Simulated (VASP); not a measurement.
Calculation: HSE06 screened hybrid, VASP's PBE PAW potentials (set 64) (plane waves; VASP).

VASP input:

File POSCAR:
```
AlMg31O32
1
    8.4869590160     0.0000000000     0.0000000000
    0.0000000000     8.4869590160     0.0000000000
    0.0000000000     0.0000000000     8.4869590160
Mg O Al
31 32 1
Direct
  0.5000738821   0.9998557512   0.0003931909
  0.7504363041   0.2495758980   0.0005167898
  0.7503951549   0.9999104005   0.2499374914
  0.0000264239   0.9999775983   0.0002517734
  0.2496457237   0.2494975322   0.0004845845
  0.5000607510   0.4997487959   0.0008187994
  0.7504245085   0.7502314194   0.0004685647
  0.2494895281   0.9998061367   0.2498997059
  0.4998840956   0.2488895538   0.2499082707
  0.7507198148   0.4997966412   0.2499141213
  0.5000776159   0.9996926438   0.5003491859
  0.7508196559   0.2490690875   0.5005881800
  0.7505938458   0.9998742678   0.7507075363
  0.0000150117   0.4999600353   0.0004368717
  0.2496315261   0.7502117078   0.0004112396
  0.9999343938   0.2495896141   0.2500830597
  0.2491434348   0.4997661161   0.2498249816
  0.4999566979   0.7506013211   0.2496647794
  0.0000604250   0.9999189303   0.5002243015
  0.2494334393   0.2489951563   0.5005168306
  0.7507817244   0.7506099636   0.5004248264
  0.2497652906   0.9998631006   0.7507356480
  0.5001845270   0.2489695775   0.7513178696
  0.7507632332   0.5000092965   0.7512871488
  0.9999512546   0.7502156471   0.2499814232
  0.0002541056   0.4999238645   0.5005856624
  0.2493396468   0.7506838235   0.5003886767
  0.0001690517   0.2496599028   0.7507644060
  0.2495295315   0.4998447309   0.7513720074
  0.5001923953   0.7505495487   0.7513072939
  0.0002051217   0.7503141342   0.7507214119
  0.7495056498   0.2503776673   0.2510287844
  0.9999730425   0.4998968589   0.2530827725
  0.0000419065   0.2525148584   0.5004611631
  0.2504132261   0.2502740089   0.2509738845
  0.4999191756   0.4997262510   0.2657867759
  0.7494764180   0.7493696649   0.2509198871
  0.9999526551   0.9999099736   0.2510880435
  0.4999630784   0.2647354341   0.5005396817
  0.7346042927   0.4999197092   0.5006326881
  0.0000976732   0.7473389860   0.5003343149
  0.7496833745   0.2503770901   0.7499671924
  0.0001463904   0.4999908944   0.7479264243
  0.0000412612   0.2508596276   0.0004247413
  0.2504242390   0.7493180416   0.2508329789
  0.4999516028   0.9997945645   0.2528429818
  0.2653147786   0.4997972826   0.5005933277
  0.5000713800   0.7348855218   0.5004621418
  0.7476160272   0.9998995384   0.5003340494
  0.2506207878   0.2503293291   0.7500088183
  0.5001240893   0.4998642865   0.7354310713
  0.7496652586   0.7493806337   0.7499363666
  0.0001717204   0.9999438126   0.7494318593
  0.5000557033   0.2523236534   0.0005239679
  0.7475049536   0.4998843598   0.0005970657
  0.0000163382   0.7490708659   0.0003719554
  0.2525573400   0.9998055964   0.5002949908
  0.2506574027   0.7494291389   0.7499555825
  0.5001947209   0.9998555099   0.7479184017
  0.2525791988   0.4998391094   0.0005535740
  0.5000583130   0.7472733297   0.0004965559
  0.7492992163   0.9998967582   0.0003698819
  0.2508073391   0.9998568212   0.0003660645
  0.5000653311   0.4997816244   0.5006043782
```

File KPOINTS:
```
Automatic
0
gamma
  1 1 1
0 0 0
```

INCAR:
```
AEXX  =  0.25
ALGO  =  Normal
EDIFF  =  1E-5
ENCUT  =  400
GGA  =  PE
HFSCREEN  =  0.2
ISIF  =  0
ISMEAR  =  0
ISPIN  =  2
ISYM  =  0
LASPH  =  .True.
LCHARG  =  .False.
LHFCALC  =  .True.
LORBIT  =  10
LREAL  =  Auto
LWAVE  =  .False.
MAGMOM  =  64*0.0156
NELM  =  50
NELMIN  =  4
NUPDOWN  =  1
PREC  =  Normal
PRECFOCK  =  Fast
SIGMA  =  0.05
SYSTEM  =  AlMg31O32
```

POTCAR, in this order: Mg O Al (PBE.64 set). Program: vasp_gam. Read from the step before: WAVECAR.

Output

File OSZICAR:
```
       N       E                     dE             d eps       ncg     rms          rms(c)
DAV:   1    -0.456585218328E+03   -0.45659E+03   -0.81849E+00   646   0.799E+00    0.574E+00
DAV:   2    -0.456651328448E+03   -0.66110E-01   -0.18416E-01   728   0.101E+00    0.503E+00
DAV:   3    -0.456633232395E+03    0.18096E-01   -0.15362E-02   752   0.283E-01    0.352E+00
DAV:   4    -0.456628727686E+03    0.45047E-02   -0.45712E-03   728   0.154E-01    0.211E+00
DAV:   5    -0.456627120839E+03    0.16068E-02   -0.50648E-04   712   0.818E-02    0.124E+00
DAV:   6    -0.456626543592E+03    0.57725E-03   -0.23349E-04   695   0.606E-02    0.725E-01
DAV:   7    -0.456626354134E+03    0.18946E-03   -0.69296E-05   704   0.331E-02    0.421E-01
DAV:   8    -0.456626288322E+03    0.65812E-04   -0.22223E-05   424   0.181E-02    0.246E-01
DAV:   9    -0.456626265890E+03    0.22432E-04   -0.11935E-05   367   0.130E-02    0.143E-01
DAV:  10    -0.456626258514E+03    0.73761E-05   -0.36499E-06   367   0.692E-03
   1 F= -.45662626E+03 E0= -.45662626E+03  d E =-.442276E-11  mag=     1.0000
```

### OUTCAR
```
------------------------ aborting loop because EDIFF is reached ----------------------------------------
  volume of cell :      611.30
      direct lattice vectors                 reciprocal lattice vectors
     8.486959016  0.000000000  0.000000000     0.117827834  0.000000000  0.000000000
     0.000000000  8.486959016  0.000000000     0.000000000  0.117827834  0.000000000
     0.000000000  0.000000000  8.486959016     0.000000000  0.000000000  0.117827834
 POSITION                                       TOTAL-FORCE (eV/Angst)
 -----------------------------------------------------------------------------------
      4.24411      8.48573      0.00334        -0.001229     -0.000489      0.000023
      6.36892      2.11814      0.00439         0.001678     -0.004778      0.000068
      6.36857      8.48620      2.12121         0.003191     -0.003304      0.004433
      0.00022      8.48677      0.00214         0.000896     -0.003655      0.004935
      2.11873      2.11748      0.00411        -0.000326     -0.003538      0.001620
      4.24400      4.24135      0.00695        -0.000506      0.003598     -0.007011
      6.36882      6.36718      0.00398         0.003159      0.001986      0.003930
      2.11741      8.48531      2.12089         0.002724     -0.000925      0.003824
      4.24250      2.11232      2.12096         0.005544      0.011891     -0.004335
      6.37133      4.24175      2.12101        -0.001638      0.002127     -0.001078
      4.24414      8.48435      4.24644         0.000175      0.004649      0.004352
      6.37218      2.11384      4.24847        -0.006909      0.007615     -0.003415
      6.37026      8.48589      6.37122        -0.003361     -0.000368      0.006251
      0.00013      4.24314      0.00371         0.000797     -0.002785     -0.000146
      2.11861      6.36702      0.00349         0.000536      0.002396      0.004600
      8.48640      2.11826      2.12244         0.004647     -0.005605      0.001189
      2.11447      4.24149      2.12025         0.010993      0.002776      0.000560
      4.24311      6.37032      2.11889         0.002293     -0.005050      0.006897
      0.00051      8.48627      4.24538         0.000172     -0.000783      0.007321
      2.11693      2.11321      4.24787        -0.003906      0.006681      0.000048
      6.37185      6.37040      4.24708        -0.002011     -0.001633      0.000954
      2.11975      8.48580      6.37146        -0.002877     -0.001150      0.005430
      4.24505      2.11299      6.37640        -0.003869      0.010382     -0.008646
      6.37170      4.24356      6.37614        -0.001402     -0.008968     -0.004834
      8.48655      6.36705      2.12158         0.002027      0.001276      0.002452
      0.00216      4.24283      4.24845        -0.005758     -0.001249     -0.006941
      2.11614      6.37102      4.24678         0.005567     -0.008934      0.004606
      0.00143      2.11885      6.37171        -0.003615     -0.007104      0.004978
      2.11775      4.24216      6.37686        -0.001938      0.001796     -0.010608
      4.24511      6.36988      6.37631        -0.005279      0.000534     -0.009216
      0.00174      6.36789      6.37134        -0.003413     -0.001364      0.005546
      6.36102      2.12495      2.13047        -0.000026     -0.001666     -0.003138
      8.48673      4.24260      2.14790         0.001202     -0.001405     -0.012453
      0.00036      2.14308      4.24739         0.003912     -0.011636     -0.001120
      2.12525      2.12407      2.13001         0.003385      0.003457     -0.002236
      4.24279      4.24116      2.25572         0.004871      0.005054      0.094514
      6.36078      6.35987      2.12955         0.003162     -0.000480      0.000214
      8.48656      8.48619      2.13097         0.003028     -0.000462      0.004711
      4.24317      2.24680      4.24806         0.008285      0.108321      0.000235
      6.23456      4.24280      4.24885        -0.087875     -0.006303     -0.009222
      0.00083      6.34264      4.24632        -0.002146      0.008945      0.004471
      6.36253      2.12494      6.36494        -0.004908      0.002096      0.001084
      0.00124      4.24340      6.34762        -0.001615     -0.003651      0.006852
      0.00035      2.12904      0.00360        -0.000236     -0.006759      0.000084
      2.12534      6.35943      2.12881         0.003897      0.001997      0.004687
      4.24307      8.48522      2.14587         0.004386      0.001949     -0.006602
      2.25172      4.24176      4.24852         0.095923      0.004687     -0.004065
      4.24409      6.23694      4.24740        -0.004058     -0.105799     -0.000520
      6.34499      8.48611      4.24631         0.003827     -0.003501      0.002965
      2.12701      2.12453      6.36529        -0.001194      0.000785     -0.002097
      4.24453      4.24233      6.24157        -0.003614     -0.002995     -0.101724
      6.36238      6.35996      6.36468        -0.002641      0.003256      0.000579
      0.00146      8.48648      6.36040        -0.003695     -0.002539      0.004697
      4.24395      2.14146      0.00445         0.000172     -0.004835      0.000298
      6.34404      4.24250      0.00507         0.007207     -0.000959     -0.005606
      0.00014      6.35733      0.00316         0.001783     -0.000268      0.000468
      2.14344      8.48531      4.24598        -0.007489      0.002783      0.005460
      2.12732      6.36037      6.36484        -0.003814     -0.002863     -0.000966
      4.24513      8.48573      6.34755        -0.005475     -0.002256      0.006108
      2.14363      4.24211      0.00470        -0.007729      0.000356     -0.002562
      4.24397      6.34208      0.00421         0.000341      0.011610     -0.001796
      6.35927      8.48608      0.00314        -0.004380      0.000202      0.001770
      2.12859      8.48574      0.00311         0.003896      0.000988      0.000992
      4.24403      4.24163      4.24861        -0.004743      0.005867     -0.003871
 -----------------------------------------------------------------------------------
    total drift:                               -0.002337     -0.007802      0.016151
  FREE ENERGIE OF THE ION-ELECTRON SYSTEM (eV)
  ---------------------------------------------------
  free  energy   TOTEN  =      -456.6262585139 eV

  energy  without entropy=     -456.6262585139  energy(sigma->0) =     -456.62625851

  exchange ACFDT corr.  =         0.00000000  see jH, gK, PRB 81, 115126

 total charge

# of ion       s       p       d       tot
------------------------------------------
    1        0.145   0.166   0.070   0.381
    2        0.146   0.170   0.072   0.388
    3        0.146   0.170   0.072   0.388
    4        0.145   0.168   0.071   0.384
    5        0.146   0.170   0.072   0.388
    6        0.147   0.162   0.068   0.376
    7        0.146   0.170   0.072   0.388
    8        0.146   0.170   0.072   0.388
    9        0.146   0.170   0.072   0.388
   10        0.146   0.170   0.072   0.388
   11        0.147   0.162   0.068   0.376
   12        0.146   0.170   0.072   0.388
   13        0.146   0.170   0.072   0.388
   14        0.145   0.166   0.070   0.381
   15        0.146   0.170   0.072   0.388
   16        0.146   0.170   0.072   0.388
   17        0.146   0.170   0.072   0.388
   18        0.146   0.170   0.072   0.388
   19        0.145   0.166   0.070   0.381
   20        0.146   0.170   0.072   0.388
   21        0.146   0.170   0.072   0.388
   22        0.146   0.170   0.072   0.388
   23        0.146   0.170   0.072   0.388
   24        0.146   0.170   0.072   0.388
...
```
(Selected blocks of OUTCAR.)

The supercell is sampled at Γ alone, which is coarse: total energies, pressure and levels can be off, energies of defects by several tenths of an eV.

The cell is a supercell with a defect, built from MgO (rock salt): Al_Mg. The cell's shape comes from a PBE relaxation.
